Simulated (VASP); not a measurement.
Method: LDA (Ceperley-Alder, Perdew-Zunger), VASP's LDA PAW potentials (set 64) (plane waves; VASP).

The input files of a VASP run:

INCAR:
```
SYSTEM  =  Ag2S
PREC  =  Accurate; ENCUT  =  400; LREAL  =  .FALSE.
LASPH  =  .TRUE.
EDIFF  =  1E-7; NELM  =  100; ALGO  =  Normal
LMAXMIX  =  4
ISMEAR  =  -5
ISIF  =  2
LWAVE  =  .FALSE.; LCHARG  =  .TRUE.; LORBIT  =  11
NEDOS  =  601
LEFG  =  .TRUE.
```

**KPOINTS**
```
Automatic mesh
0
Gamma
10 10 10
0 0 0
```

### POSCAR
```
Ag2S
1
   -0.0000000000     3.0046759172     3.0046759172
    3.0046759172    -0.0000000000     3.0046759172
    3.0046759172     3.0046759172    -0.0000000000
Ag S
2 1
Direct
  0.7500000000   0.7500000000   0.7500000000
  0.2500000000   0.2500000000   0.2500000000
  0.0000000000   0.0000000000   0.0000000000
```

POTCAR, in this order: Ag S (LDA.64 set). Program: vasp_std.

Task: What does the run give for the energy per atom (σ→0), band gap (on the k-mesh)?

Result: 
| Item | Value |
|---|---|
| energy per atom (σ→0) | -4.038 eV/atom |
| band gap (on the k-mesh) | none (metal, semimetal or under 0.01 eV) |

OSZICAR:
```
...
DAV:   7    -0.121253380352E+02    0.10085E-01   -0.19576E-01  1716   0.327E+00    0.440E+00
DAV:   8    -0.121136931679E+02    0.11645E-01   -0.12777E-02  1770   0.751E-01    0.393E-01
DAV:   9    -0.121131711761E+02    0.52199E-03   -0.11459E-03  1898   0.409E-01    0.164E-01
DAV:  10    -0.121131814867E+02   -0.10311E-04   -0.28361E-04  1760   0.108E-01    0.347E-02
DAV:  11    -0.121131724072E+02    0.90795E-05   -0.30913E-05  1814   0.498E-02    0.122E-02
DAV:  12    -0.121131726489E+02   -0.24173E-06   -0.32276E-06  1770   0.133E-02    0.682E-03
DAV:  13    -0.121131725811E+02    0.67839E-07   -0.12649E-07  1432   0.257E-03
   1 F= -.12113173E+02 E0= -.12113173E+02  d E =0.000000E+00
```

The structure comes from a computed database's Ag2S entry (Fm-3m); how it stands against other phases isn't given here. It was relaxed first, which changed the volume by -11 %.
